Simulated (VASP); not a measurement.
Input for VASP

### INCAR
```
SYSTEM = Te2Pd
PREC = Accurate
ENCUT = 400
EDIFF = 1E-6
NELM = 100
ALGO = Normal
LREAL = .FALSE.
LASPH = .TRUE.
ISMEAR = 1
SIGMA = 0.1
GGA = PE
LMAXMIX = 4
LWAVE = .FALSE.
LCHARG = .FALSE.
ISIF = 2
```

### POSCAR
```
Te2Pd
1
    4.0700900000     0.0000000000     0.0000000000
   -2.0350450000     3.5248010000     0.0000000000
    0.0000000000     0.0000000000     5.2330800000
Te Pd
2 1
Direct
  0.3333330000   0.6666670000   0.2610900000
  0.6666670000   0.3333330000   0.7389100000
  0.0000000000   0.0000000000   0.0000000000
```

### KPOINTS
```
Automatic mesh
0
Monkhorst-Pack
7 6 2
0 0 0
```

POTCAR, in this order: Te Pd (PBE.64 set). Program: vasp_std.

The run wrote:

### standard output
```
 POSCAR found type information on POSCAR TePd
 POSCAR found :  2 types and       3 ions
 Reading from existing POTCAR
 Reading from existing POTCAR
 LDA part: xc-table for (Slater+PW92), standard interpolation

 -----------------------------------------------------------------------------
|                                                                             |
|           W    W    AA    RRRRR   N    N  II  N    N   GGGG   !!!           |
|           W    W   A  A   R    R  NN   N  II  NN   N  G    G  !!!           |
|           W    W  A    A  R    R  N N  N  II  N N  N  G       !!!           |
|           W WW W  AAAAAA  RRRRR   N  N N  II  N  N N  G  GGG   !            |
|           WW  WW  A    A  R   R   N   NN  II  N   NN  G    G                |
|           W    W  A    A  R    R  N    N  II  N    N   GGGG   !!!           |
|                                                                             |
|     Your reciprocal lattice and k-lattice belong to different lattice       |
|     classes:                                                                |
|                                                                             |
|        The reciprocal lattice is hexagonal,                                 |
|        whereas your k-lattice is simple monoclinic.                         |
|                                                                             |
|     Results are often still useful ...                                      |
|                                                                             |
 -----------------------------------------------------------------------------

 POSCAR, INCAR and KPOINTS ok, starting setup
 WAVECAR not read
 entering main loop
       N       E                     dE             d eps       ncg     rms          rms(c)
DAV:   1     0.937080718898E+02    0.93708E+02   -0.78551E+03  1276   0.990E+02
DAV:   2    -0.923587430606E+01   -0.10294E+03   -0.10045E+03  1624   0.202E+02
DAV:   3    -0.126812239646E+02   -0.34453E+01   -0.34312E+01  1456   0.411E+01
DAV:   4    -0.127287248277E+02   -0.47501E-01   -0.47496E-01  1855   0.499E+00
DAV:   5    -0.127290611359E+02   -0.33631E-03   -0.33631E-03  1512   0.347E-01    0.109E+01
DAV:   6    -0.126033917030E+02    0.12567E+00   -0.12383E+00  1302   0.127E+01    0.686E+00
DAV:   7    -0.125481883388E+02    0.55203E-01   -0.55598E-01  1281   0.928E+00    0.326E+00
DAV:   8    -0.125137395280E+02    0.34449E-01   -0.12753E-01  1274   0.414E+00    0.738E-01
DAV:   9    -0.125137142717E+02    0.25256E-04   -0.69179E-03  1526   0.666E-01    0.440E-01
DAV:  10    -0.125136537921E+02    0.60480E-04   -0.22018E-03  1358   0.401E-01    0.901E-02
DAV:  11    -0.125135789574E+02    0.74835E-04   -0.33657E-04  1421   0.190E-01    0.308E-02
DAV:  12    -0.125135867753E+02   -0.78179E-05   -0.28044E-05  1477   0.353E-02    0.215E-02
DAV:  13    -0.125135876635E+02   -0.88825E-06   -0.81065E-06  1358   0.281E-02
   1 F= -.12513588E+02 E0= -.12513406E+02  d E =-.546384E-03
```

OUTCAR:
```
------------------------ aborting loop because EDIFF is reached ----------------------------------------
  FORCE on cell =-STRESS in cart. coord.  units (eV):
  Direction    XX          YY          ZZ          XY          YZ          ZX
  --------------------------------------------------------------------------------------
  Total        0.6343383      0.6343382      0.2298439      0.0000000      0.0000000      0.0000000
  in kB       13.5374077     13.5374051      4.9050958      0.0000000      0.0000000      0.0000000
  external PRESSURE =      10.6599695 kB  Pullay stress =       0.0000000 kB
  volume of cell :       75.08
      direct lattice vectors                 reciprocal lattice vectors
     4.070090000  0.000000000  0.000000000     0.245694813  0.141851980  0.000000000
    -2.035045000  3.524801000  0.000000000     0.000000000  0.283703959  0.000000000
     0.000000000  0.000000000  5.233080000     0.000000000  0.000000000  0.191092053
  FREE ENERGIE OF THE ION-ELECTRON SYSTEM (eV)
  ---------------------------------------------------
  free  energy   TOTEN  =       -12.5135876635 eV

  energy  without entropy=      -12.5130412794  energy(sigma->0) =      -12.51340554
```
(Selected blocks of OUTCAR.)

Q: Read the log: what went wrong, and how is it fixed?

A: The cause: the mesh has unequal divisions along equivalent axes and breaks the lattice's symmetry. The run ends without an error. Against the sound run, the energy per atom (σ→0) falls by 0.005 eV/atom; the pressure decreases by 0.10 GPa. To mend it, correct KPOINTS.
KPOINTS:
```
Automatic mesh
0
Gamma
7 7 5
0 0 0
```
The mended run (PBE GGA, plane waves, VASP's PBE PAW potentials (set 64)) converges, and its OSZICAR ends with
```
   1 F= -.12498976E+02 E0= -.12499025E+02  d E =0.148224E-03
```

The structure comes from a computed database's Te2Pd entry (P-3m1); how it stands against other phases isn't given here. The cell was not relaxed at this level.
